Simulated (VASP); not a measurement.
All values below come from PBEsol GGA, VASP's PBE PAW potentials (set 64) (plane waves; VASP 6.6.1).

VASP input:

POSCAR:
```
MgO
1
    3.0662276000     0.0000000000     0.0000000000
    0.0000000000     3.0662276000     0.0000000000
    0.0000000000     0.0000000000     4.1089600000
Mg O
2 2
Direct
  0.0000000000   0.0000000000   0.0000000000
  0.5000000000   0.5000000000   0.5000000000
  0.0000000000   0.0000000000   0.5000000000
  0.5000000000   0.5000000000   0.0000000000
```

INCAR:
```
# general
SYSTEM               =  MgO
PREC                 =  Accurate
ENCUT                =  620   # plane-wave cut-off (eV)
LREAL                =  .FALSE.   # projection in real space or not
LASPH                =  .TRUE.

# electronic loop
EDIFF                =  1E-6
NELM                 =  100
ALGO                 =  Normal

# smearing
ISMEAR               =  0
SIGMA                =  0.05   # width (eV)

# functional
GGA                  =  PS   # PBEsol

# ions
IBRION               =  2
NSW                  =  30   # most ionic steps
ISIF                 =  3   # ions, shape and volume
EDIFFG               =  -0.01   # ionic stop

# output
LWAVE                =  .FALSE.
LCHARG               =  .FALSE.

# other
LATTICE_CONSTRAINTS  =  .FALSE. .FALSE. .TRUE.
```

**KPOINTS**
```
Regular mesh
0
Gamma
 7 7 5
```

POTCAR, in this order: Mg O (PBE.64 set). Program: vasp_std.

The resulting files:

**OUTCAR**
```
 ion  position               nearest neighbor table
   1  0.000  0.000  0.000-   3 2.05   3 2.05   4 2.17   4 2.17   4 2.17   4 2.17   2 2.99   2 2.99
                             2 2.99   2 2.99   2 2.99   2 2.99   2 2.99   2 2.99
   2  0.500  0.500  0.500-   4 2.05   4 2.05   3 2.17   3 2.17   3 2.17   3 2.17   1 2.99   1 2.99
                             1 2.99   1 2.99   1 2.99   1 2.99   1 2.99   1 2.99
   3  0.000  0.000  0.500-   1 2.05   1 2.05   2 2.17   2 2.17   2 2.17   2 2.17
   4  0.500  0.500  0.000-   2 2.05   2 2.05   1 2.17   1 2.17   1 2.17   1 2.17
  LATTYP: Found a simple tetragonal cell.
 ALAT       =     3.0662276000
 C/A-ratio  =     1.3400701240
 Subroutine PRICEL returns following result:
  LATTYP: Found a body centered tetragonal cell.
 ALAT       =     3.0662276000
 C/A-ratio  =     1.3400701240
 Subroutine GETGRP returns: Found 16 space group operations
The static configuration has the point symmetry D_4h.
The dynamic configuration has the point symmetry D_4h.
 Subroutine INISYM returns: Found 16 space group operations
 Subroutine IBZKPT returns following result:
 Found     30 irreducible k-points:

 Following reciprocal coordinates:
            Coordinates               Weight
  0.000000  0.000000  0.000000      1.000000
  0.142857  0.000000  0.000000      4.000000
...
```

File OSZICAR:
```
       N       E                     dE             d eps       ncg     rms          rms(c)
DAV:   1     0.788009141475E+02    0.78801E+02   -0.92202E+03   736   0.139E+03
DAV:   2    -0.228615430353E+02   -0.10166E+03   -0.94085E+02   984   0.257E+02
DAV:   3    -0.277303028621E+02   -0.48688E+01   -0.48279E+01   904   0.598E+01
DAV:   4    -0.277568356033E+02   -0.26533E-01   -0.26527E-01   792   0.509E+00
DAV:   5    -0.277569680775E+02   -0.13247E-03   -0.13247E-03   864   0.356E-01    0.943E+00
DAV:   6    -0.250417479030E+02    0.27152E+01   -0.98460E+00   800   0.278E+01    0.318E+00
DAV:   7    -0.249974574241E+02    0.44290E-01   -0.16621E-01   736   0.426E+00    0.189E+00
DAV:   8    -0.249705491147E+02    0.26908E-01   -0.59510E-02   776   0.351E+00    0.370E-01
DAV:   9    -0.249688042835E+02    0.17448E-02   -0.76745E-03   852   0.875E-01    0.841E-02
DAV:  10    -0.249688726427E+02   -0.68359E-04   -0.24230E-04   756   0.183E-01    0.976E-03
DAV:  11    -0.249688738367E+02   -0.11939E-05   -0.47968E-06   900   0.229E-02    0.450E-03
DAV:  12    -0.249688736371E+02    0.19955E-06   -0.18326E-07   464   0.505E-03
   1 F= -.24968874E+02 E0= -.24968874E+02  d E =-.249689E+02
       N       E                     dE             d eps       ncg     rms          rms(c)
DAV:   1    -0.249761956734E+02   -0.73218E-02   -0.21347E-01   720   0.471E+00    0.540E-01
DAV:   2    -0.249710870095E+02    0.51087E-02   -0.13789E-02   768   0.111E+00    0.160E-01
DAV:   3    -0.249706960880E+02    0.39092E-03   -0.44577E-04   788   0.210E-01    0.822E-02
DAV:   4    -0.249705310589E+02    0.16503E-03   -0.18756E-04   844   0.147E-01    0.113E-02
DAV:   5    -0.249705298630E+02    0.11959E-05   -0.14098E-05   788   0.350E-02    0.500E-03
DAV:   6    -0.249705294293E+02    0.43371E-06   -0.29857E-07   392   0.650E-03
   2 F= -.24970529E+02 E0= -.24970529E+02  d E =-.165579E-02
```

### OUTCAR
```
------------------------ aborting loop because EDIFF is reached ----------------------------------------
  FORCE on cell =-STRESS in cart. coord.  units (eV):
  Direction    XX          YY          ZZ          XY          YZ          ZX
  --------------------------------------------------------------------------------------
  Total       -2.0584110     -2.0584110      0.0027115      0.0000000     -0.0000000     -0.0000000
  in kB      -84.8362851    -84.8362851      0.1117537      0.0000000     -0.0000000     -0.0000000
  external PRESSURE =     -56.5202722 kB  Pullay stress =       0.0000000 kB
  volume of cell :       38.87
      direct lattice vectors                 reciprocal lattice vectors
     3.066227600  0.000000000  0.000000000     0.326133650  0.000000000  0.000000000
     0.000000000  3.066227600  0.000000000     0.000000000  0.326133650  0.000000000
     0.000000000  0.000000000  4.134778536     0.000000000  0.000000000  0.241850922
  FREE ENERGIE OF THE ION-ELECTRON SYSTEM (eV)
  ---------------------------------------------------
  free  energy   TOTEN  =       -24.9705294293 eV

  energy  without entropy=      -24.9705294293  energy(sigma->0) =      -24.97052943

 reached required accuracy - stopping structural energy minimisation
```
(Selected blocks of OUTCAR.)

CONTCAR:
```
MgO
   1.00000000000000
     3.0662275999999999    0.0000000000000000    0.0000000000000000
     0.0000000000000000    3.0662275999999999    0.0000000000000000
     0.0000000000000000    0.0000000000000000    4.1347785363656708
  Mg              O
     2     2
Direct
     0.0000000000000000    0.0000000000000000    1.0000000000000000
     0.5000000000000000    0.5000000000000000    0.5000000000000000
     0.0000000000000000    0.0000000000000000    0.5000000000000000
     0.5000000000000000    0.5000000000000000    1.0000000000000000
```

### OUTCAR
```
 val. band max:        2.8079173293   @ k =   0.0000   0.0000   0.0000

 cond. band min:       7.0217058601   @ k =   0.0000   0.0000   0.0000


 Fermi energy:         3.0576013611

 k-point     1 :       0.0000    0.0000    0.0000
  band No.  band energies     occupation
      1     -14.2369      2.00000
      2     -12.6951      2.00000
      3      -1.0982      2.00000
      4       1.3296      2.00000
      5       1.3296      2.00000
      6       2.6890      2.00000
      7       2.8079      2.00000
      8       2.8079      2.00000
      9       7.0217      0.00000
     10      11.3360      0.00000
     11      12.2359      0.00000
     12      15.7480      0.00000

 k-point     2 :       0.1429    0.0000    0.0000
  band No.  band energies     occupation
      1     -14.1067      2.00000
      2     -12.6953      2.00000
      3      -0.9166      2.00000
      4       0.8224      2.00000
      5       1.4063      2.00000
      6       2.0190      2.00000
      7       2.5274      2.00000
      8       2.7430      2.00000
      9       7.8650      0.00000
     10      11.7882      0.00000
     11      12.8623      0.00000
     12      15.5412      0.00000

 k-point     3 :       0.2857    0.0000    0.0000
  band No.  band energies     occupation
      1     -13.7582      2.00000
      2     -12.7438      2.00000
      3      -0.3959      2.00000
      4      -0.0865      2.00000
      5       0.6846      2.00000
      6       1.6216      2.00000
      7       2.0352      2.00000
      8       2.5539      2.00000
      9       9.4448      0.00000
     10      12.3884      0.00000
     11      14.2697      0.00000
     12      15.0437      0.00000

 k-point     4 :       0.4286    0.0000    0.0000
  band No.  band energies     occupation
      1     -13.3139      2.00000
      2     -12.9398      2.00000
      3      -0.5744      2.00000
      4      -0.2979      2.00000
      5       0.3819      2.00000
      6       1.2628      2.00000
...
```

The compound is MgO in the rock salt structure. This cell is a film held at an in-plane strain of +3 % and +3 %. Symmetry was kept, so distortions that lower it aren't found.
